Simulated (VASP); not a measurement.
OSZICAR of a VASP run on ZrSe₂ (1T layered):

### OSZICAR
```
       N       E                     dE             d eps       ncg     rms          rms(c)
DAV:   1     0.146872333955E+03    0.14687E+03   -0.10350E+04  1600   0.112E+03
DAV:   2    -0.154370981294E+02   -0.16231E+03   -0.16052E+03  2128   0.282E+02
DAV:   3    -0.229892727050E+02   -0.75522E+01   -0.75214E+01  2736   0.573E+01
DAV:   4    -0.231527526137E+02   -0.16348E+00   -0.16346E+00  2136   0.705E+00
DAV:   5    -0.231563178931E+02   -0.35653E-02   -0.35652E-02  2488   0.779E-01    0.149E+01
DAV:   6    -0.217503827473E+02    0.14059E+01   -0.69609E+00  1880   0.139E+01    0.620E+00
DAV:   7    -0.216637919791E+02    0.86591E-01   -0.51732E-01  1936   0.422E+00    0.285E+00
DAV:   8    -0.216530003413E+02    0.10792E-01   -0.10306E-01  2232   0.186E+00    0.515E-01
DAV:   9    -0.216520559716E+02    0.94437E-03   -0.12897E-02  1968   0.879E-01    0.214E-01
DAV:  10    -0.216520660217E+02   -0.10050E-04   -0.15190E-03  2520   0.246E-01    0.872E-02
DAV:  11    -0.216520305908E+02    0.35431E-04   -0.27003E-04  2096   0.862E-02    0.248E-02
DAV:  12    -0.216520290480E+02    0.15428E-05   -0.32115E-05  2016   0.374E-02    0.367E-03
DAV:  13    -0.216520284985E+02    0.54947E-06   -0.37045E-06  1632   0.953E-03
   1 F= -.21652028E+02 E0= -.21651932E+02  d E =-.216520E+02
       N       E                     dE             d eps       ncg     rms          rms(c)
DAV:   1    -0.216639915152E+02   -0.11962E-01   -0.43823E-01  1624   0.585E+00    0.907E-01
DAV:   2    -0.216560476401E+02    0.79439E-02   -0.26262E-02  1928   0.130E+00    0.339E-01
DAV:   3    -0.216537027168E+02    0.23449E-02   -0.77314E-03  2056   0.713E-01    0.143E-01
DAV:   4    -0.216537049674E+02   -0.22506E-05   -0.91108E-04  2360   0.172E-01    0.957E-02
DAV:   5    -0.216537514030E+02   -0.46436E-04   -0.11498E-04  2872   0.593E-02    0.398E-02
DAV:   6    -0.216537681510E+02   -0.16748E-04   -0.75824E-05  2608   0.535E-02    0.924E-03
DAV:   7    -0.216537684959E+02   -0.34493E-06   -0.26215E-06  1704   0.132E-02
   2 F= -.21653768E+02 E0= -.21653647E+02  d E =-.174000E-02
       N       E                     dE             d eps       ncg     rms          rms(c)
DAV:   1    -0.216538000657E+02   -0.31915E-04   -0.12409E-03  1640   0.311E-01    0.478E-02
DAV:   2    -0.216537780605E+02    0.22005E-04   -0.74092E-05  1960   0.688E-02    0.181E-02
DAV:   3    -0.216537714973E+02    0.65632E-05   -0.22217E-05  2064   0.382E-02    0.747E-03
DAV:   4    -0.216537714953E+02    0.19202E-08   -0.24686E-06  1664   0.920E-03
   3 F= -.21653771E+02 E0= -.21653650E+02  d E =-.174300E-02
       N       E                     dE             d eps       ncg     rms          rms(c)
DAV:   1    -0.216586507078E+02   -0.48792E-02   -0.21291E-01  1600   0.385E+00    0.441E-01
DAV:   2    -0.216550673527E+02    0.35834E-02   -0.20125E-02  1960   0.921E-01    0.186E-01
DAV:   3    -0.216544521327E+02    0.61522E-03   -0.21576E-03  2056   0.266E-01    0.886E-02
DAV:   4    -0.216542823677E+02    0.16977E-03   -0.59530E-04  2464   0.166E-01    0.356E-02
DAV:   5    -0.216542845061E+02   -0.21384E-05   -0.28388E-05  1976   0.375E-02    0.215E-02
DAV:   6    -0.216542861224E+02   -0.16163E-05   -0.11994E-05  2624   0.237E-02    0.344E-03
DAV:   7    -0.216542859999E+02    0.12247E-06   -0.95823E-07   952   0.610E-03
   4 F= -.21654286E+02 E0= -.21654173E+02  d E =-.514505E-03
       N       E                     dE             d eps       ncg     rms          rms(c)
DAV:   1    -0.216547668955E+02   -0.48077E-03   -0.18516E-02  1600   0.114E+00    0.129E-01
DAV:   2    -0.216544595830E+02    0.30731E-03   -0.16968E-03  1960   0.269E-01    0.543E-02
DAV:   3    -0.216544068319E+02    0.52751E-04   -0.18283E-04  2080   0.780E-02    0.259E-02
DAV:   4    -0.216543925446E+02    0.14287E-04   -0.50516E-05  2456   0.479E-02    0.107E-02
DAV:   5    -0.216543927325E+02   -0.18786E-06   -0.23418E-06  1712   0.109E-02
   5 F= -.21654393E+02 E0= -.21654275E+02  d E =-.621237E-03
```

Q: Which electronic solver shows in the log?

A: It is blocked Davidson (ALGO = Normal, or the opening steps of other solvers). The INCAR had ALGO = Normal.

Q: Can the final energy be trusted as converged?

A: The calculation finished and met its thresholds. It stopped with EDIFF = 1E-6, NELM = 100, NSW = 60 and EDIFFG = -0.02 after 5 ionic steps (LDA (Ceperley-Alder, Perdew-Zunger), plane waves, VASP's LDA PAW potentials (set 64)).

The compound is ZrSe2 in the 1T layered structure. This run relaxes it. Symmetry was kept, so distortions that lower it aren't found. The start is the result of an earlier pass.
